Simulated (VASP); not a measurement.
Input:

```
CELL_PARAMETERS angstrom
      2.82192     0.00000     0.00000
      0.00000     2.82192     0.00000
      0.00000     0.00000     2.82192
ATOMIC_POSITIONS crystal
  Al 0.50000 0.50000 0.50000
  Co 0.00000 0.00000 0.00000
```

These are PBEsol GGA, VASP's PBE PAW potentials (set 64) (plane waves; VASP 6.6.1) values and carry that method's errors. Numerical set-up: 480 eV cut-off, 16×16×16 Γ-centred mesh, first-order Methfessel-Paxton smearing of 0.10 eV, potentials Al Co.

Each row applies one change to this cell, which was relaxed at other settings and keeps the small stress of the first row; at a fixed cut-off the stress holds a Pulay part, so it need not integrate to ΔE exactly. Stress is in GPa, positive when the cell is compressed.

```tsv
change	ΔE (meV/atom)	σxx	σyy	σzz	largest shear component, with its sign (GPa)	largest force (eV/Å)
none	0.0	0.21	0.21	0.21	0.00	0.000
biaxial strain of +0.5 % in the xy plane	0.6	-2.01	-2.01	-1.03	0.00	0.000
biaxial strain of -0.5 % in the xy plane	1.0	2.54	2.54	1.53	0.00	0.000
biaxial strain of +1.0 % in the xy plane	2.8	-4.12	-4.12	-2.20	0.00	0.000
biaxial strain of -1.0 % in the xy plane	3.6	4.99	4.99	2.94	0.00	0.000
biaxial strain of +1.5 % in the xy plane	6.5	-6.17	-6.17	-3.36	0.00	0.000
biaxial strain of -1.5 % in the xy plane	(withheld)	(withheld)	(withheld)	(withheld)	(withheld)	(withheld)
biaxial strain of +2.0 % in the xy plane	11.5	-8.06	-8.06	-4.42	0.00	0.000
biaxial strain of -2.0 % in the xy plane	14.0	10.20	10.20	6.13	0.00	0.000
biaxial strain of +2.5 % in the xy plane	17.9	-9.85	-9.85	-5.42	0.00	0.000
biaxial strain of -2.5 % in the xy plane	22.0	12.98	12.98	7.94	0.00	0.000
biaxial strain of +3.0 % in the xy plane	25.6	-11.56	-11.56	-6.38	0.00	0.000
biaxial strain of -3.0 % in the xy plane	(withheld)	(withheld)	(withheld)	(withheld)	(withheld)	(withheld)
```

**Question.** Complete the blanks.

**Answer.** 
- biaxial strain of -3.0 % in the xy plane, ΔE (meV/atom): 31.8
- biaxial strain of -3.0 % in the xy plane, σxx: 15.87
- biaxial strain of -3.0 % in the xy plane, σyy: 15.87
- biaxial strain of -3.0 % in the xy plane, σzz: 9.88
- biaxial strain of -3.0 % in the xy plane, largest shear component, with its sign (GPa): 0.00
- biaxial strain of -3.0 % in the xy plane, largest force (eV/Å): 0.000
- biaxial strain of -1.5 % in the xy plane, ΔE (meV/atom): 7.9
- biaxial strain of -1.5 % in the xy plane, σxx: 7.54
- biaxial strain of -1.5 % in the xy plane, σyy: 7.54
- biaxial strain of -1.5 % in the xy plane, σzz: 4.47
- biaxial strain of -1.5 % in the xy plane, largest shear component, with its sign (GPa): 0.00
- biaxial strain of -1.5 % in the xy plane, largest force (eV/Å): 0.000

Failed runs are left out, and for metals the shear rows, which the mesh's noise covers.

The compound is CoAl in the CsCl type structure. The run is not spin-polarised, so no magnetic state was tried.
